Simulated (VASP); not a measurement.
Consider the following.

```xyz
4
Lattice="2.0718 -3.5884 0.0000 2.0718 3.5884 0.0000 0.0000 0.0000 5.6551" Properties=species:S:1:pos:R:3 pbc="T T T"
Mn     0.0000     0.0000     2.8275
Mn     0.0000     0.0000     0.0000
Sb     2.0718     1.1961     1.4138
Sb     2.0718    -1.1961     4.2413
```
Starting moments (μB, in the order of the record's atoms Mn Mn Sb Sb): 3.4 3.4 -0.1 -0.1.

The numbers are results of revPBE GGA, VASP's PBE PAW potentials (set 64) (plane waves; VASP), not measurements. Settings: 520 eV cut-off, 10×10×6 Γ-centred mesh, tetrahedra with Blöchl corrections, potentials Mn_pv Sb.

Unless said otherwise, spin-orbit coupling is left out, though it shifts the bands of the heavy elements here.

Q: Estimate the cell moment, energy per atom (σ→0), band gap (on the k-mesh) with the smallest direct gap where there is one.

A: 
| Item | Result |
|---|---|
| band gap (on the k-mesh) | none (metal, semimetal or under 0.01 eV) |
| cell moment | 6.68 μB |
| energy per atom (σ→0) | -6.279 eV/atom |

Q: Give the moment on each site (PAW-sphere projection).

A: 
```json
[
 {"site": "Mn1", "moment (μB)": "3.39"},
 {"site": "Mn2", "moment (μB)": "3.39"},
 {"site": "Sb3", "moment (μB)": "-0.13"},
 {"site": "Sb4", "moment (μB)": "-0.13"}
]
```

Only differences to runs with the same potentials and settings are physical.

The compound is MnSb in the NiAs type structure. It was relaxed first.
